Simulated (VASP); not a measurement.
VF$_{4}$ (space group C2/m): computed properties

Calculation: PBEsol GGA, VASP's PBE PAW potentials (set 64) (plane waves; VASP).

```yaml
space_group: C2/m (12)
cell: a = 5.9051 Å, b = 7.7127 Å, c = 3.0196 Å, α = γ = 90.00°, β = 90.44°
volume_per_atom: 13.75 Å³/atom
band gap (over mesh and band path): 0.75 eV
smallest direct gap (over mesh and band path): 0.84 eV
cell_moment: 1.00 μB
band_gap_with_spin_orbit_coupling: 0.77 eV
density: 3.07 g/cm³
optical Γ-point spectrum: 74, 91, 139, 203, 289, 297, 368, 390, 473, 533, 669, 771 cm⁻¹
```

Space group C2/m (No. 12); a = 5.9051 Å, b = 7.7127 Å, c = 3.0196 Å, α = 90.00°, β = 90.44°, γ = 90.00°

```csv
atom,site,symmetry,x,y,z
V,2a,2/m,0.0000,0.0000,0.0000
F,4g,2,0.0000,0.2253,0.0000
F,4i,m,0.2065,0.0000,0.5027
```
(The calculation used a cell of 5 atoms; values per cell refer to that cell.)

The run has a spin-polarised start. Without a dispersion term in the relaxation, distances and binding between the weakly bound layers, chains or molecules are unreliable, and so is what depends on them. With one V atom per cell, the order is ferromagnetic. Other spin orders were not tried in this run.

The structure comes from a computed database's VF4 entry (C2/m); how it stands against other phases isn't given here. It was relaxed first, which changed the volume by +6 %. Symmetry was kept, so distortions that lower it aren't found.
